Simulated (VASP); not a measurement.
A run of VASP 6.6.1 is set up as follows.

File INCAR:

```
  PREC = Accurate
  ENCUT = 520
  EDIFF = 1E-6
  ISMEAR = 0
  SIGMA = 0.1
  LREAL = F
  LASPH = T
  NELM = 150
  ALGO = Normal
  ISIF = 2
  LWAVE = F
  LCHARG = F
  METAGGA = R2SCAN
  LMIXTAU = T
  KPAR = 8
```

File KPOINTS:

```
regular mesh
0
Gamma
  8 6 6
```

POSCAR

```
NbSiO4
1.0
    4.5413660000      0.0000000000      0.0000000000
    0.0000000000      5.4040600000      0.0000000000
   -0.0014540000      0.0000000000      4.7873940000
Nb Si O
2 2 8
Direct
    0.0000000000      0.6450980000      0.7500000000
    0.0000000000      0.3549020000      0.2500000000
    0.5000000000      0.8662650000      0.2500000000
    0.5000000000      0.1337350000      0.7500000000
    0.7442910000      0.6440420000      0.1102790000
    0.2557090000      0.6440420000      0.3897210000
    0.2911390000      0.8884800000      0.9301130000
    0.7088610000      0.8884800000      0.5698870000
    0.2557090000      0.3559580000      0.8897210000
    0.7442910000      0.3559580000      0.6102790000
    0.7088610000      0.1115200000      0.0698870000
    0.2911390000      0.1115200000      0.4301130000
```

Potentials or basis: VASP PAW PBE potentials, release 64 (Nb_sv, Si, O).

Command:

```sh
$ cat potpaw_PBE.64/Nb_sv/POTCAR potpaw_PBE.64/Si/POTCAR potpaw_PBE.64/O/POTCAR > POTCAR
$ mpirun -np 8 vasp_std > vasp.out
```

Task: Estimate the band gap on the k mesh.

Result: None (metal or under the smearing width).

Task: What does it give for the largest force?

Result: 0.261 eV/Å.

Task: Estimate the pressure.

Result: -6.2 GPa.

Stress tensor (GPa, compression positive):
```
-6.42  0.00  0.09
 0.00 -6.21  0.00
 0.09  0.00 -6.06
```

Caveat: the PAW data sets were made with another functional, which shifts forces and pressure a little.

The r2SCAN single point behind this (12 atoms in its input) needed 2.3 min of wall time on 8 MPI ranks of Intel Xeon Platinum 8559C (Emerald Rapids). The host was shared with other jobs.
